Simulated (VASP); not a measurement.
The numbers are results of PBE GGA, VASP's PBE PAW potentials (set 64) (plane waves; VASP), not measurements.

A VASP calculation is set up with these files.

**KPOINTS**
```
Regular mesh
0
gamma
  1 1 1
0 0 0
```

POSCAR:
```
Ge62P
1
   11.5673955216     0.0000000000     0.0000000000
    0.0000000000    11.5673955216     0.0000000000
    0.0000000000     0.0000000000    11.5673955216
Ge P
62 1
Direct
  0.4972400268   0.0013255782   0.0013910521
  0.6269467794   0.1252040170   0.1251763532
  0.7515883254   0.2481774942   0.9984915798
  0.8745940360   0.3728328511   0.1250893156
  0.7513194471   0.9985216521   0.2484532625
  0.8748748552   0.1249671760   0.3726323047
  0.0010436460   0.9987859357   0.9992254612
  0.1272774429   0.1234979060   0.1237587938
  0.2516007667   0.2496800770   0.0009581225
  0.3804152618   0.3739122389   0.1281516300
  0.5008621904   0.4991073232   0.0002221978
  0.6260444467   0.6194386096   0.1282130999
  0.7501639598   0.7482465973   0.0010139797
  0.8762454249   0.8726632998   0.1237156069
  0.2516817227   0.0007712149   0.2499517866
  0.3803738491   0.1279469162   0.3741651375
  0.5130614559   0.2567012343   0.2568335257
  0.7431777406   0.4866920558   0.2569856573
  0.8719803076   0.6195202417   0.3741328076
  0.5007607278   0.0000196361   0.4993233533
  0.6258316798   0.1278366630   0.6199478514
  0.7439786028   0.2559483454   0.4877785927
  0.8721437151   0.3740704724   0.6199471222
  0.7501942004   0.0006709048   0.7485373573
  0.8765490892   0.1232653377   0.8728586363
  0.9985493789   0.5025225690   0.0013989296
  0.1272744909   0.6230660335   0.1274819598
  0.2487824760   0.7510900568   0.0025211334
  0.3767988049   0.8725412137   0.1274621491
  0.0013036118   0.2484754774   0.2483033916
  0.1259521396   0.3731267643   0.3731664600
  0.2536074395   0.4985112375   0.2534499798
  0.3765811338   0.6232319722   0.3835816808
  0.5013170366   0.7461635647   0.2534485680
  0.6266236450   0.8738841916   0.3732521396
  0.9986574454   0.0012554570   0.5025307042
  0.1272883937   0.1273965287   0.6230921010
  0.2535967638   0.2533422100   0.4985376388
  0.3764143951   0.3834975065   0.6234434549
  0.6163070555   0.6233549361   0.6235448049
  0.7464635536   0.7461883503   0.4986022954
  0.8725122807   0.8725848019   0.6230856401
  0.2486923256   0.0024383115   0.7511696592
  0.3767392833   0.1273820285   0.8726003003
  0.5012598471   0.2534863863   0.7464055932
  0.6267433458   0.3730968687   0.8740514409
  0.7464131747   0.4985313505   0.7464515050
  0.8724687500   0.6230870864   0.8726622431
  0.9990376281   0.7483032585   0.2498299574
  0.1239408536   0.8758500620   0.3750219925
  0.9999487732   0.4991141761   0.4992743454
  0.1225448041   0.6256850460   0.6258069985
  0.2471829735   0.7527307078   0.5038368931
  0.3741555989   0.8774730012   0.6257753289
  0.9991674854   0.2496242909   0.7485602578
  0.1239517216   0.3749517808   0.8761816372
  0.2471283217   0.5037683265   0.7529597483
  0.3742404941   0.6255999411   0.8776079739
  0.4959885163   0.7527861082   0.7529452369
  0.6248241194   0.8758565000   0.8762066846
  0.9974513343   0.7511198734   0.7511648459
  0.1258921665   0.8739880510   0.8740994404
  0.4952967378   0.5045391956   0.5047912990
```

### INCAR
```
# general
SYSTEM    =Ge62P
PREC      =Normal
ENCUT     =400
LREAL     =Auto
LASPH     =.TRUE.
ISYM      =0

# electronic loop
EDIFF     =1E-6
NELM      =100
NELMIN    =4
ALGO      =Fast
LMAXMIX   =4

# smearing
ISMEAR    =0
SIGMA     =0.05

# functional
GGA       =PE

# spin
ISPIN     =2
MAGMOM    =63*0.0476
NUPDOWN   =3

# output
LWAVE     =.FALSE.
LCHARG    =.FALSE.
LORBIT    =11

# other
LHYPERFINE=.TRUE.
```

POTCAR, in this order: Ge P (PBE.64 set). Program: vasp_gam. Read from the step before: WAVECAR.

The run wrote:

OSZICAR:
```
       N       E                     dE             d eps       ncg     rms          rms(c)
DAV:   1    -0.274811375448E+03   -0.27481E+03   -0.10854E-05   760   0.649E-03    0.226E-03
RMM:   2    -0.274811375171E+03    0.27727E-06   -0.18281E-06   425   0.232E-03    0.138E-03
RMM:   3    -0.274811375133E+03    0.38517E-07   -0.66091E-07   434   0.114E-03    0.985E-04
RMM:   4    -0.274811375141E+03   -0.87148E-08   -0.18693E-07   260   0.630E-04
   1 F= -.27481138E+03 E0= -.27478378E+03  d E =-.551935E-01  mag=     3.0000
```

### OUTCAR
```
------------------------ aborting loop because EDIFF is reached ----------------------------------------
  FORCE on cell =-STRESS in cart. coord.  units (eV):
  Direction    XX          YY          ZZ          XY          YZ          ZX
  --------------------------------------------------------------------------------------
  Total        7.7897183      7.8017596      7.7389961     -0.3053966      0.3464174     -0.3426115
  in kB        8.0635369      8.0760015      8.0110318     -0.3161316      0.3585944     -0.3546547
  external PRESSURE =       8.0501901 kB  Pullay stress =       0.0000000 kB
  volume of cell :     1547.77
      direct lattice vectors                 reciprocal lattice vectors
    11.567395522  0.000000000  0.000000000     0.086449884  0.000000000  0.000000000
     0.000000000 11.567395522  0.000000000     0.000000000  0.086449884  0.000000000
     0.000000000  0.000000000 11.567395522     0.000000000  0.000000000  0.086449884
 POSITION                                       TOTAL-FORCE (eV/Angst)
 -----------------------------------------------------------------------------------
      5.75177      0.01533      0.01609         0.013703      0.000733     -0.000218
      7.25214      1.44828      1.44796         0.000774      0.004418      0.008607
      8.69392      2.87077     11.54995         0.004119     -0.005711     -0.000748
     10.11678      4.31271      1.44696        -0.005326     -0.002681      0.012381
      8.69081     11.55029      2.87396         0.001489     -0.004079     -0.009045
     10.12002      1.44554      4.31039        -0.004469      0.008675      0.003787
      0.01207     11.55335     11.55844         0.000067      0.004662      0.005661
      1.47227      1.42855      1.43157         0.007427      0.000805     -0.003074
      2.91037      2.88815      0.01108        -0.004466      0.005271      0.007850
      4.40041      4.32519      1.48238        -0.003797      0.000686     -0.004211
      5.79367      5.77337      0.00257        -0.002695     -0.001212     -0.008786
      7.24170      7.16529      1.48309        -0.000807      0.002922      0.001138
      8.67744      8.65526      0.01173        -0.006455      0.005607      0.000402
     10.13588     10.09444      1.43107         0.001032     -0.004130      0.002572
      2.91130      0.00892      2.89129        -0.007451      0.003544      0.001115
      4.39993      1.48001      4.32812         0.002152     -0.000501     -0.001415
      5.93478      2.96936      2.97089        -0.001585      0.002642      0.008671
      8.59663      5.62976      2.97265        -0.002696      0.003790      0.002133
     10.08654      7.16624      4.32774        -0.002405     -0.001359      0.001504
      5.79250      0.00023      5.77587         0.000436     -0.010475     -0.003496
      7.23924      1.47874      7.17118         0.003728     -0.002317      0.000752
      8.60589      2.96066      5.64233        -0.014468      0.018319     -0.007313
     10.08843      4.32702      7.17117        -0.000113     -0.003200      0.000113
      8.67779      0.00776      8.65863        -0.006140      0.002144      0.006468
     10.13939      1.42586     10.09670        -0.003990      0.005676     -0.007621
     11.55062      5.81288      0.01618         0.000346     -0.006192     -0.001060
      1.47223      7.20725      1.47463        -0.003815     -0.006483     -0.005649
      2.87777      8.68816      0.02916         0.009046     -0.011878     -0.002965
      4.35858     10.09303      1.47441         0.008614      0.003685      0.000642
      0.01508      2.87421      2.87222        -0.001058     -0.004746     -0.006753
      1.45694      4.31610      4.31656        -0.001752      0.004480      0.002418
      2.93358      5.76648      2.93176         0.000754     -0.000471      0.000431
      4.35606      7.20917      4.43704        -0.008247      0.004024     -0.002638
      5.79893      8.63117      2.93174         0.000709     -0.000888      0.001216
      7.24840     10.10856      4.31756         0.000415     -0.004735      0.002144
     11.55187      0.01452      5.81297        -0.004805      0.002684     -0.008299
      1.47240      1.47365      7.20755        -0.003688     -0.006803     -0.006341
      2.93345      2.93051      5.76678        -0.001592      0.001871      0.004582
      4.35413      4.43607      7.21162        -0.006895     -0.005003      0.002772
      7.12907      7.21059      7.21279         0.007632      0.008043      0.004877
      8.63464      8.63146      5.76753         0.001062      0.000333      0.003933
     10.09269     10.09353      7.20748         0.002403     -0.000865     -0.005761
      2.87672      0.02820      8.68908         0.012241     -0.001021     -0.009687
      4.35789      1.47348     10.09371         0.006351     -0.001770      0.005255
      5.79827      2.93218      8.63397        -0.003985      0.000565      0.003617
      7.24979      4.31576     10.11050        -0.001758      0.002462     -0.000501
      8.63406      5.76671      8.63450        -0.001006      0.003474      0.003886
     10.09219      7.20749     10.09443         0.007188     -0.004802      0.003137
     11.55626      8.65592      2.88988        -0.005368      0.001095      0.003365
      1.43367     10.13130      4.33803         0.001091      0.000166      0.010551
     11.56680      5.77345      5.77530         0.012089      0.002169     -0.001205
      1.41752      7.23755      7.23896         0.007097     -0.003441     -0.006097
      2.85926      8.70713      5.82808         0.001254     -0.001683      0.002906
      4.32801     10.15008      7.23859         0.006432     -0.012749     -0.003711
     11.55777      2.88750      8.65889        -0.003684      0.005202      0.006483
      1.43380      4.33722     10.13514         0.001971      0.004454      0.000877
      2.85863      5.82729      8.70978        -0.000724     -0.000064     -0.001424
      4.32899      7.23656     10.15164         0.006840     -0.002495     -0.007588
      5.73730      8.70777      8.70962        -0.001245     -0.001625     -0.004711
      7.22759     10.13138     10.13543        -0.005048      0.002026     -0.001229
     11.53791      8.68850      8.68902         0.003139     -0.010083     -0.008492
      1.45624     10.10977     10.11105         0.004531     -0.006349     -0.005300
      5.72929      5.83620      5.83912        -0.014597      0.013184      0.009091
 -----------------------------------------------------------------------------------
    total drift:                                0.010452     -0.043309     -0.049841
  FREE ENERGIE OF THE ION-ELECTRON SYSTEM (eV)
  ---------------------------------------------------
  free  energy   TOTEN  =      -274.8113751414 eV

  energy  without entropy=     -274.7561816025  energy(sigma->0) =     -274.78377837

 total charge

# of ion       s       p       d       tot
------------------------------------------
    1        1.147   1.179   0.051   2.377
    2        1.143   1.199   0.050   2.392
    3        1.136   1.211   0.052   2.399
    4        1.143   1.199   0.050   2.392
    5        1.136   1.211   0.052   2.400
    6        1.143   1.200   0.050   2.392
    7        1.146   1.196   0.051   2.394
    8        1.138   1.208   0.052   2.398
    9        1.139   1.185   0.051   2.374
   10        1.145   1.182   0.049   2.376
   11        1.143   1.204   0.051   2.398
   12        1.145   1.182   0.049   2.376
   13        1.138   1.185   0.051   2.374
   14        1.138   1.208   0.052   2.399
   15        1.138   1.185   0.051   2.374
   16        1.145   1.182   0.049   2.376
   17        1.210   1.035   0.038   2.283
   18        1.210   1.035   0.038   2.282
   19        1.145   1.182   0.049   2.376
   20        1.143   1.205   0.051   2.399
   21        1.145   1.183   0.049   2.377
...
```
(Selected blocks of OUTCAR.)

### OUTCAR
```
 val. band max:        3.1196291621   @ k =   0.0000   0.0000   0.0000

 cond. band min:       2.7795807213   @ k =   0.0000   0.0000   0.0000


 Fermi energy:         3.1213844464

 spin component 1

 k-point     1 :       0.0000    0.0000    0.0000
  band No.  band energies     occupation
      1      -9.1694      1.00000
      2      -8.5919      1.00000
      3      -8.1875      1.00000
      4      -8.1863      1.00000
      5      -8.1637      1.00000
      6      -8.1630      1.00000
      7      -8.1090      1.00000
      8      -7.7955      1.00000
      9      -7.4093      1.00000
     10      -7.4083      1.00000
     11      -7.3953      1.00000
     12      -7.3942      1.00000
     13      -7.3930      1.00000
     14      -7.3656      1.00000
     15      -7.3650      1.00000
     16      -7.3543      1.00000
     17      -7.3534      1.00000
     18      -7.3444      1.00000
     19      -7.3026      1.00000
     20      -7.2512      1.00000
     21      -7.1594      1.00000
     22      -7.1568      1.00000
     23      -6.7194      1.00000
     24      -5.7411      1.00000
     25      -5.5530      1.00000
     26      -5.5523      1.00000
     27      -5.5255      1.00000
     28      -5.5206      1.00000
     29      -5.5199      1.00000
     30      -5.4928      1.00000
     31      -5.4817      1.00000
     32      -5.4810      1.00000
     33      -5.4420      1.00000
     34      -5.4166      1.00000
     35      -5.4160      1.00000
     36      -5.3982      1.00000
     37      -5.3971      1.00000
     38      -5.3838      1.00000
     39      -5.2979      1.00000
     40      -5.2949      1.00000
     41      -4.5031      1.00000
     42      -4.1785      1.00000
     43      -4.1783      1.00000
     44      -4.1422      1.00000
     45      -3.9619      1.00000
     46      -3.3709      1.00000
     47      -3.3702      1.00000
     48      -3.3324      1.00000
     49      -3.2884      1.00000
...
```

The supercell is sampled at Γ alone, which is coarse: total energies, pressure and levels can be off, energies of defects by several tenths of an eV.

The cell is a supercell with a defect, built from Ge (diamond): P_Ge-vac_Ge, a phosphorus atom on a Ge site next to a Ge vacancy, neutral. NUPDOWN holds it in a high-spin state with three unpaired electrons, which needn't be the ground state. The two spins are filled separately, so the highest filled level (spin up) lies above the lowest empty one (spin down), and the two printed band edges don't give a gap.
